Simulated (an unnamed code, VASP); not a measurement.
# Cross-check of Ba between VASP and the unnamed code, part 2 of 2

Aim: how closely do two programs agree when they are given the same cell, functional and k mesh? The cell is taken from a series of runs on this material, whose earlier steps may have relaxed, scaled, displaced or heated it; both programs get it as it stands.

VASP 6.6.1 and the unnamed code.

So far: The starting structure; VASP: zone-centre phonons, LDA.

**2. VASP: zone-centre phonons, LDA (continued)**

Level of this step: LDA; plane waves and PAW (Ba_sv) (VASP).

Numbers of over 12 decimals in the logs are rounded to 6 here.

From OUTCAR (step 2):

```text
ion  position               nearest neighbor table
   1  0.000  0.000  0.131-   2 4.07   2 4.07
   2  0.500  0.500  0.195-   1 4.07   1 4.07   3 4.11   3 4.11
   3  0.000  0.000  0.261-   4 4.11   4 4.11   2 4.11   2 4.11
   4  0.500  0.500  0.326-   5 4.07   5 4.07   3 4.11   3 4.11
   5  0.000  0.000  0.390-   4 4.07   4 4.07

  LATTYP: Found a base centered orthorhombic cell.
 ALAT       =     4.6030269546
 B/A-ratio  =     1.4885385075
 C/A-ratio  =    11.3397991411

 Subroutine GETGRP returns: Found  8 space group operations
 (whereof  4 operations were pure point group operations)

The static configuration has the point symmetry C_2v.
 The point group associated with its full space group is D_2h.

 Found     21 irreducible k-points:

   k-points           NKPTS =     21   k-points in BZ     NKDIM =     21   number of bands    NBANDS=     31

   dimension x,y,z NGX =    30 NGY =   30 NGZ =  384
   dimension x,y,z NGXF=    60 NGYF=   60 NGZF=  768

   ENCUT  =  500.0 eV  36.75 Ry    6.06 a.u.   7.52  7.52 95.17*2*pi/ulx,y,z

   NELECT =      50.0000    total number of electrons

 k-points in reciprocal lattice and weights: Automatic mesh
   0.00000000  0.00000000  0.00000000       0.016
   0.12500000  0.00000000  0.00000000       0.062
   0.25000000  0.00000000  0.00000000       0.062
   0.37500000  0.00000000  0.00000000       0.062
   0.50000000  0.00000000  0.00000000       0.031
   0.12500000  0.12500000  0.00000000       0.031
   0.25000000  0.12500000  0.00000000       0.062
   0.37500000  0.12500000  0.00000000       0.062
   0.50000000  0.12500000  0.00000000       0.062
[...]
-0.37500000  0.37500000  0.00000000       0.031
   0.50000000  0.50000000  0.00000000       0.016

 average (electrostatic) potential at core
       1 -41.3438       2 -40.9130       3 -40.9540       4 -40.9130       5 -41.3438

  Total        0.1954505      0.1694440      0.1645444      0.0000000      0.0000000      0.0000000
  in kB        0.3804359      0.3298152      0.3202783      0.0000000      0.0000000      0.0000000
  external PRESSURE =       0.3435098 kB  Pullay stress =       0.0000000 kB

  energy-cutoff  :      500.00
  volume of cell :      823.13
      direct lattice vectors                 reciprocal lattice vectors
     2.301513477  3.425891437  0.000000000     0.217248348  0.145947415  0.000000000
    -2.301513477  3.425891437  0.000000000    -0.217248348  0.145947415  0.000000000
     0.000000000  0.000000000 52.197401106     0.000000000  0.000000000  0.019158042

 POSITION                                       TOTAL-FORCE (eV/Angst)
 -----------------------------------------------------------------------------------
      0.00000      0.00000      6.84769         0.000000      0.000000     -0.013725
      0.00000      3.42589     10.19960         0.000000     -0.000000      0.002775
      0.00000      0.00000     13.59935         0.000000      0.000000      0.000000
      0.00000      3.42589     16.99910         0.000000      0.000000     -0.002775
      0.00000      0.00000     20.35101         0.000000     -0.000000      0.013725
 -----------------------------------------------------------------------------------
    total drift:                                0.000000     -0.000000     -0.000004

 Eigenvectors and eigenvalues of the dynamical matrix
 ----------------------------------------------------

   1 f  =    2.425094 THz    15.237314 2PiTHz   80.892426 cm-1    10.029378 meV
             X         Y         Z           dx          dy          dz
      0.000000  0.000000  6.847693    -0.000000    0.000000   -0.224000
      0.000000  3.425891 10.199600     0.000000   -0.000000    0.522194
      0.000000  0.000000 13.599350    -0.000000   -0.000000   -0.595210
      0.000000  3.425891 16.999100     0.000000    0.000000    0.522194
      0.000000  0.000000 20.351007    -0.000000    0.000000   -0.224000

   2 f  =    2.063151 THz    12.963158 2PiTHz   68.819300 cm-1     8.532502 meV
             X         Y         Z           dx          dy          dz
      0.000000  0.000000  6.847693    -0.000000   -0.000000   -0.384183
      0.000000  3.425891 10.199600     0.000000    0.000000    0.593636
      0.000000  0.000000 13.599350    -0.000000    0.000000   -0.000000
      0.000000  3.425891 16.999100     0.000000    0.000000   -0.593636
      0.000000  0.000000 20.351007    -0.000000   -0.000000    0.384183

   3 f  =    1.521821 THz     9.561881 2PiTHz   50.762469 cm-1     6.293741 meV
             X         Y         Z           dx          dy          dz
      0.000000  0.000000  6.847693     0.216986   -0.000000   -0.000000
      0.000000  3.425891 10.199600    -0.519202    0.000000    0.000000
      0.000000  0.000000 13.599350     0.605552   -0.000000    0.000000
      0.000000  3.425891 16.999100    -0.519202   -0.000000    0.000000
      0.000000  0.000000 20.351007     0.216986    0.000000   -0.000000

   4 f  =    1.426971 THz     8.965922 2PiTHz   47.598622 cm-1     5.901474 meV
             X         Y         Z           dx          dy          dz
      0.000000  0.000000  6.847693    -0.000000   -0.000000   -0.498734
      0.000000  3.425891 10.199600     0.000000   -0.000000    0.166992
      0.000000  0.000000 13.599350    -0.000000   -0.000000    0.668398
      0.000000  3.425891 16.999100    -0.000000    0.000000    0.166992
      0.000000  0.000000 20.351007     0.000000   -0.000000   -0.498734

   5 f  =    1.304659 THz     8.197415 2PiTHz   43.518741 cm-1     5.395634 meV
             X         Y         Z           dx          dy          dz
      0.000000  0.000000  6.847693    -0.390829   -0.000000    0.000000
      0.000000  3.425891 10.199600     0.589282   -0.000000    0.000000
      0.000000  0.000000 13.599350    -0.000000    0.000000   -0.000000
      0.000000  3.425891 16.999100    -0.589282    0.000000    0.000000
      0.000000  0.000000 20.351007     0.390829    0.000000    0.000000

   6 f  =    0.968703 THz     6.086543 2PiTHz   32.312466 cm-1     4.006233 meV
             X         Y         Z           dx          dy          dz
      0.000000  0.000000  6.847693     0.504123    0.000000    0.000000
      0.000000  3.425891 10.199600    -0.172651    0.000000    0.000000
      0.000000  0.000000 13.599350    -0.657346   -0.000000   -0.000000
      0.000000  3.425891 16.999100    -0.172651   -0.000000   -0.000000
      0.000000  0.000000 20.351007     0.504123   -0.000000    0.000000

   7 f  =    0.723979 THz     4.548893 2PiTHz   24.149336 cm-1     2.994135 meV
             X         Y         Z           dx          dy          dz
      0.000000  0.000000  6.847693     0.000000   -0.000000    0.593636
      0.000000  3.425891 10.199600     0.000000    0.000000    0.384183
      0.000000  0.000000 13.599350    -0.000000    0.000000    0.000000
      0.000000  3.425891 16.999100    -0.000000   -0.000000   -0.384183
      0.000000  0.000000 20.351007    -0.000000   -0.000000   -0.593636

   8 f  =    0.510575 THz     3.208038 2PiTHz   17.030950 cm-1     2.111568 meV
             X         Y         Z           dx          dy          dz
      0.000000  0.000000  6.847693     0.000000   -0.211461   -0.000000
      0.000000  3.425891 10.199600     0.000000    0.520675   -0.000000
      0.000000  0.000000 13.599350    -0.000000   -0.606929   -0.000000
      0.000000  3.425891 16.999100    -0.000000    0.520675   -0.000000
      0.000000  0.000000 20.351007    -0.000000   -0.211461   -0.000000

   9 f  =    0.486638 THz     3.057635 2PiTHz   16.232489 cm-1     2.012571 meV
             X         Y         Z           dx          dy          dz
      0.000000  0.000000  6.847693     0.589282    0.000000   -0.000000
      0.000000  3.425891 10.199600     0.390829   -0.000000   -0.000000
      0.000000  0.000000 13.599350     0.000000    0.000000   -0.000000
      0.000000  3.425891 16.999100    -0.390829   -0.000000   -0.000000
      0.000000  0.000000 20.351007    -0.589282   -0.000000   -0.000000

  10 f  =    0.440145 THz     2.765510 2PiTHz   14.681646 cm-1     1.820291 meV
             X         Y         Z           dx          dy          dz
      0.000000  0.000000  6.847693    -0.000000    0.370295   -0.000000
      0.000000  3.425891 10.199600    -0.000000   -0.602396   -0.000000
      0.000000  0.000000 13.599350    -0.000000   -0.000000   -0.000000
      0.000000  3.425891 16.999100     0.000000    0.602396   -0.000000
      0.000000  0.000000 20.351007     0.000000   -0.370295   -0.000000

  11 f  =    0.394648 THz     2.479648 2PiTHz   13.164046 cm-1     1.632133 meV
             X         Y         Z           dx          dy          dz
      0.000000  0.000000  6.847693    -0.000000   -0.502068   -0.000000
      0.000000  3.425891 10.199600    -0.000000    0.179053   -0.000000
      0.000000  0.000000 13.599350    -0.000000    0.657066   -0.000000
      0.000000  3.425891 16.999100     0.000000    0.179053   -0.000000
      0.000000  0.000000 20.351007     0.000000   -0.502068   -0.000000

  12 f  =    0.185169 THz     1.163452 2PiTHz    6.176577 cm-1     0.765798 meV
             X         Y         Z           dx          dy          dz
      0.000000  0.000000  6.847693    -0.000000    0.602396   -0.000000
      0.000000  3.425891 10.199600    -0.000000    0.370295   -0.000000
      0.000000  0.000000 13.599350    -0.000000    0.000000   -0.000000
      0.000000  3.425891 16.999100    -0.000000   -0.370295   -0.000000
      0.000000  0.000000 20.351007    -0.000000   -0.602396   -0.000000

  13 f/i=    0.002542 THz     0.015972 2PiTHz    0.084791 cm-1     0.010513 meV
             X         Y         Z           dx          dy          dz
      0.000000  0.000000  6.847693     0.445844   -0.000000    0.000000
      0.000000  3.425891 10.199600     0.447907   -0.000000    0.000000
      0.000000  0.000000 13.599350     0.448557   -0.000000    0.000000
      0.000000  3.425891 16.999100     0.447907   -0.000000    0.000000
      0.000000  0.000000 20.351007     0.445844   -0.000000    0.000000

  14 f/i=    0.003269 THz     0.020543 2PiTHz    0.109058 cm-1     0.013521 meV
             X         Y         Z           dx          dy          dz
      0.000000  0.000000  6.847693    -0.000000   -0.450791   -0.000000
      0.000000  3.425891 10.199600    -0.000000   -0.443663   -0.000000
      0.000000  0.000000 13.599350    -0.000000   -0.447103   -0.000000
      0.000000  3.425891 16.999100    -0.000000   -0.443663   -0.000000
      0.000000  0.000000 20.351007    -0.000000   -0.450791   -0.000000

  15 f/i=    0.003387 THz     0.021280 2PiTHz    0.112971 cm-1     0.014007 meV
             X         Y         Z           dx          dy          dz
      0.000000  0.000000  6.847693    -0.000000   -0.000000    0.448429
      0.000000  3.425891 10.199600    -0.000000   -0.000000    0.446573
      0.000000  0.000000 13.599350    -0.000000   -0.000000    0.446059
      0.000000  3.425891 16.999100    -0.000000   -0.000000    0.446573
      0.000000  0.000000 20.351007    -0.000000   -0.000000    0.448429

 ELASTIC MODULI CONTR FROM IONIC RELAXATION (kBar)
 Direction    XX          YY          ZZ          XY          YZ          ZX
 --------------------------------------------------------------------------------
 XX          -8.1891      2.3501    -24.3984      0.0000     -0.0000     -0.0000
 YY           2.3501     -0.6746      7.0073      0.0000      0.0000      0.0000
 ZZ         -24.3984      7.0073    -72.8577      0.0000     -0.0000     -0.0000
 XY           0.0000      0.0000      0.0000      0.0000      0.0000      0.0000
 YZ          -0.0000      0.0000     -0.0000      0.0000     -2.2438     -0.0000
 ZX          -0.0000      0.0000     -0.0000      0.0000     -0.0000    -41.6150
 --------------------------------------------------------------------------------
```

Harder data sets than Ba_sv exist (the GW ones), and pressures, volumes and forces can shift noticeably with them.

**3. The unnamed code: zone-centre phonons, LDA**

The unnamed code runs on its default PAW (the set named soft_2) files.

The same cell, functional (in two slightly different forms), mesh and smearing now go to the unnamed code, which takes its cutoff from its data sets.

The input, input.yaml:

```yaml
crystal:
  lattice:
    - [2.3015134773, 3.4258914366, 0.0]
    - [-2.3015134773, 3.4258914366, 0.0]
    - [0.0, 0.0, 52.1974011064]
  atoms:
    - { symbol: Ba, position: [0.0, 0.0, 0.1311883951] }
    - { symbol: Ba, position: [0.5, 0.5, 0.1954043717] }
    - { symbol: Ba, position: [0.0, 0.0, 0.2605369178] }
    - { symbol: Ba, position: [0.5, 0.5, 0.3256694639] }
    - { symbol: Ba, position: [0.0, 0.0, 0.3898854405] }
  periodic: [true, true, false]
kpoints:
  mp_grid: { grid: [8, 8, 1] }
hamiltonian:
  xc: lda
scf:
  occupations: { method: methfessel_paxton, width: 0.15 }
output:
  eigenvalues: true
phonons:
  method: dfpt
```

Command:

```
> dft run input.yaml --threads 8 --pin off --max-ram 14336MiB --backend cpu --events-out ev --progress --plain --runs-dir out
```

The program printed:

```text
Warning: crystal.symmetry: narrowed to the stabiliser of the run's FFT grids — unitary ops 8 → 4. A phonons.method: dfpt run fills in the rows of the dynamical matrix that it does not solve by its symmetry operations, which is exact only for operations that map its FFT grids onto themselves: filled in by any other, the frequencies could depend on the order in which like atoms are typed, or, by more than the grids' own error, on where the crystal sits among the grids' points. Excluded: 4 operations. The run can therefore solve more perturbations, solve them on more k-points, or both, and cost more. [rest of the remark cut]
Engine: dft, aarch64-unknown-linux-gnu
Pseudopotentials: kind: paw
Pseudopotential: Ba, paw, valence charge 10, recommended cutoff 420 eV (normal), Ba.paw
Functional definition: SPW92
  exchange = slater_x
  correlation = pw_c
Crystal: 5 atoms, lattice volume = 823.125 Å³
Basis set: ecut = 420 eV, 16003 PW (Γ), exchange–correlation on 60×60×720 points (8 copies of the dense FFT grid, shifted against one another)
Bands: 30, of which v1, the nominal top of the filled ones, is band 25 counted from 1 (24 counted from 0)
Symmetry: 8 space group operations
k-points: 21 of 64 (irreducible under 4 space group operations)
Non-local potential: Ba, projectors of the file, l = 0: 3, l = 1: 2, l = 2: 2, l = 3: 2
PAW form: soft (Blöchl's): semilocal exchange-correlation on the pseudo side does not see the compensation charge
PAW frozen core: Ba, regenerated for the run's functional, and the local potential with it (the file was generated under x = pbe(κ = 0.804, μ = 0.219515), c = pbe(β = 0.066725))
PAW one-centre angular grid: Ba, 194 points (default); XC on 64 Gauss nodes
Initial density: superposition of atomic densities (neutral atoms: chi_scale 0, normalization atom), corrected by the library's trained network
Initial wavefunctions: pseudopotential atomic-orbital guess
Functional: x = slater, c = lda
SCF iter   1: F=—  HF=-28897.104186 eV  |F-HF|=—  |Δ(HF+E_count)|=         —  Δρ=2.07e-3  dr2=3.09e-2  ethr=1.77e-3  ⟨swp⟩=21.7  Hψ=14348  notcnv=0
automatic band count: the SCF goes on with 35 bands, as 30 were too few: they end inside the smearing window of the response
preconditioner: auto → LDOS  [metal: Δε(μ)=0.021 eV  Ē_g=1.623 eV  σ=0.150 eV  W_gap=0.12  n_scr=56 (ndim 8)  ℏωp=4.1 eV  f_vac=0.629  D(μ)=4.56/eV (n_scr^D=16)  β→1.0]
SCF iter   2: F=—  HF=-28897.104672 eV  |F-HF|=—  |Δ(HF+E_count)|=   4.86e-4  S|Δr|=    0.00e0  Δρ=4.90e-4  dr2=4.46e-3  ethr=6.18e-5  ⟨swp⟩=2.9  Hψ=1486  notcnv=0  defer=7
SCF iter   3: F=—  HF=-28897.103863 eV  |F-HF|=—  |Δ(HF+E_count)|=   8.09e-4  S|Δr|=    0.00e0  Δρ=1.50e-4  dr2=9.53e-4  ethr=8.91e-6  ⟨swp⟩=3.5  Hψ=1727  notcnv=0  defer=7
SCF iter   4: F=—  HF=-28897.103860 eV  |F-HF|=—  |Δ(HF+E_count)|=   3.36e-6  S|Δr|=    0.00e0  Δρ=8.22e-5  dr2=1.72e-4  ethr=1.91e-6  ⟨swp⟩=1.3  Hψ=722  notcnv=0  defer=7
SCF iter   5: F=—  HF=-28897.103845 eV  |F-HF|=—  |Δ(HF+E_count)|=   1.49e-5  S|Δr|=    0.00e0  Δρ=2.24e-5  dr2=6.24e-6  ethr=3.44e-7  ⟨swp⟩=3.0  Hψ=1314  notcnv=0  defer=7
SCF iter   6: F=—  HF=-28897.103844 eV  |F-HF|=—  |Δ(HF+E_count)|=   1.00e-6  S|Δr|=    0.00e0  Δρ=8.16e-6  dr2=2.14e-6  ethr=1.25e-8  ⟨swp⟩=3.3  Hψ=1562  notcnv=0  defer=7
SCF iter   7: F=—  HF=-28897.103978 eV  |F-HF|=—  |Δ(HF+E_count)|=   1.34e-4  S|Δr|=    0.00e0  Δρ=1.45e-6  dr2=5.45e-8  ethr=4.29e-9  ⟨swp⟩=2.4  Hψ=1187  notcnv=0  defer=3
SCF iter   8: F=—  HF=-28897.103978 eV  |F-HF|=—  |Δ(HF+E_count)|=   2.38e-8  S|Δr|=    0.00e0  Δρ=4.94e-7  dr2=9.93e-9  ethr=1.09e-10  ⟨swp⟩=3.4  Hψ=1500  notcnv=0  defer=3
SCF iter   9: F=—  HF=-28897.103978 eV  |F-HF|=—  |Δ(HF+E_count)|=   2.90e-9  S|Δr|=    0.00e0  Δρ=1.19e-7  dr2=4.66e-10  ethr=1.99e-11  ⟨swp⟩=1.8  Hψ=906  notcnv=0  defer=3
SCF iter  10: F=—  HF=-28897.103978 eV  |F-HF|=—  |Δ(HF+E_count)|=  1.46e-10  S|Δr|=    0.00e0  Δρ=2.80e-8  dr2=1.02e-11  ethr=1.00e-12  ⟨swp⟩=3.5  Hψ=1482  notcnv=0  defer=2
SCF iter  11: F=-28897.103978 eV  HF=-28897.103978 eV  |F-HF|=7.64e-11  |Δ(HF+E_count)|=  4.00e-11  S|Δr|=    0.00e0  Δρ=8.61e-9  dr2=1.52e-12  ethr=1.00e-12  ⟨swp⟩=19.0  Hψ=5156  notcnv=0
SCF 1 converged in 11 iterations: F = -28897.103978 eV  dr2 = 1.52e-12
  greatest PAW one-centre occupation: 0.961 electrons in one spin orbital (limit 2), on the Ba atom at site 2 (counted from 0), in its partial waves of l = 0
DFPT response loops at Γ: preconditioner auto → none (partly filled bands, converged f_vac=0.631); β = 0.50; Broyden in place of MSR1
SCF converged after 11 iterations
Stability not checked: this state was not tested for a lower state beside it, because cold or Methfessel-Paxton smearing, or corrected tetrahedra, fill the levels in a way that the test cannot read (fill_not_monotonic; see scf.lower_state_search)
Free energy (F): -28897.103978 eV
Harris-Foulkes:  -28897.103978 eV  (|F-HF|=7.64e-11)
Internal energy: -28897.113195 eV  (E = F + TS)
E sigma→0 (E₀):  -28897.106282 eV
Entropy (-TS):   0.009217 eV (1.843 meV/atom)
Fermi energy:    -2.590023 eV
--- Per-component energies (eV) ---
  E_band       = -839.979884
  E_kinetic    = 837.195522
  E_local      = -109183.341064  (includes V_loc(G=0)·N_el)
  E_nonlocal   = 302.233358
  E_hartree    = 54033.962548
  E_xc         = -827.434661
  E_vxc        = -670.365773  (∫ρ·V_xc dr)
  E_paw        = -25288.975676  (= ΣΔE_a)
  E_vpaw       = -193.627173  (= ΣTr[D̂ρ^β])
  E_aug_tail   = -0.000011  (compensation charges beyond the density's cutoff)
  E_ewald      = 51227.834210
  E_core_change = 1.412578  (= ΣΔE_core)
  E_smearing   = 0.009217  (= −TS)
  E_closure    = 0.000000  (closes the sum)
  Σ components = -28897.103978   (vs F -28897.103978, Δ=0.00e0)
--- Band table (eV; the first three rows and the last of 21) ---
  k-point 0: bands = [... 21 lower, -4.9350, -4.4228, -3.9296, -3.6600, -2.2136, -2.1867, -1.7083 (-1.7083°), -1.6124 (-1.6124°), ... 6 higher]
  k-point 1: bands = [... 21 lower, -4.6809, -4.1808, -3.6758, -3.3852, -2.1698, -2.1316, -1.7570 (-1.7570°), -1.6918 (-1.6918°), ... 6 higher]
  k-point 2: bands = [... 21 lower, -4.0800, -3.6818, -3.2168, -2.8257, -2.1582, -2.1179, -1.9137, -1.8934, ... 6 higher]
  k-point 20: bands = [... 21 lower, -3.2961, -3.2643, -3.2596, -3.0777, -2.9904, -2.9786, -2.4207, -1.6790, ... 6 higher]
  ° read free of the cell's end (the report's vacuum.weakly_bound_levels)
--- Phonons (Γ-DFPT): 15 representative perturbations + reference, on 21 of 64 k-points (Σ response iterations 50) ---
  ASR residual: 5.754e-5 → 0.000e0 eV/Å²; symmetrization residual: 2.862e-5 eV/Å²
  The last average, over the group as it would stand without the narrowing to the FFT grids, took up to 4.970e-6 eV/Å² of the zone centre's force constants
  ASR residual per site (eV/Å²): 2.23e-5 5.10e-5 4.95e-5 5.75e-5 3.33e-5
  Γ frequencies (cm⁻¹): 0.00 0.00 0.00 7.46 13.79 15.38 16.85 17.57 23.86 32.48 43.56 46.69 50.84 67.54 79.43
  non-analytic LO–TO correction: not included (Born effective charges unavailable; polar crystals: no LO–TO splitting at Γ)
```

The job ended after 2.5 min (8 threads of Arm Neoverse V2, shared host; peak memory 3.4 GiB).

**4. Side by side**

Known differences besides the potentials themselves: the unnamed code cuts the interaction across the vacuum, VASP repeats the sheet without a dipole correction; the cutoff is 420 eV in the unnamed code and 500 eV in VASP; VASP's log shows a relativistic correction to its local exchange, the unnamed code's none. Total energies have different zeros and are not compared.

Compared:

```tsv
quantity	unnamed code	VASP	difference
optical mode 1 (cm⁻¹)	7.5	6.2	+1.3
optical mode 2 (cm⁻¹)	13.8	13.2	+0.6
optical mode 3 (cm⁻¹)	15.4	14.7	+0.7
optical mode 4 (cm⁻¹)	16.9	16.2	+0.6
optical mode 5 (cm⁻¹)	17.6	17.0	+0.5
optical mode 6 (cm⁻¹)	23.9	24.1	-0.3
optical mode 7 (cm⁻¹)	32.5	32.3	+0.2
optical mode 8 (cm⁻¹)	43.6	43.5	0.0
optical mode 9 (cm⁻¹)	46.7	47.6	-0.9
optical mode 10 (cm⁻¹)	50.8	50.8	+0.15 %
optical mode 11 (cm⁻¹)	67.5	68.8	-1.86 %
optical mode 12 (cm⁻¹)	79.4	80.9	-1.81 %
```

Modes are paired by rising frequency, not by their patterns, so a pair may set unlike modes beside each other; they are those without the splitting of longitudinal modes. Where the cell holds vacuum, a pressure given here is an average over it and none of the material.

**5. Summary of results**

```
r.m.s. difference of the optical zone-centre modes, each program's sorted by frequency (zone-centre phonons, LDA) : 0.81 cm⁻¹
difference in optical mode 11 (zone-centre phonons, LDA)                                                          : -1.9 %
```

**Reading.** The r.m.s. difference of the optical zone-centre modes, each program's sorted by frequency is 0.81 cm⁻¹ (zone-centre phonons, LDA). Among the rows given in per cent, the largest difference of the zone-centre phonons, LDA pair is in optical mode 11, -1.9 %. Such differences can come from data sets, numerical settings and the points named under the comparisons, not from the functional's error against experiment.

[Lines on the potential files, build, host, timing and source positions are cut from VASP's logs without a mark.]

[Logs are printed without paths, hosts, clocks, repeated set-up lines and the standing remarks that a program may print on its own settings, such as how far it seeks lower states.]

[Hosts, paths, dates, database ids (printed as entryN), source tags and the programs' standing remarks are cut or masked in the printed files.]

[VASP runs that did not converge can be left out without a line of their own.]
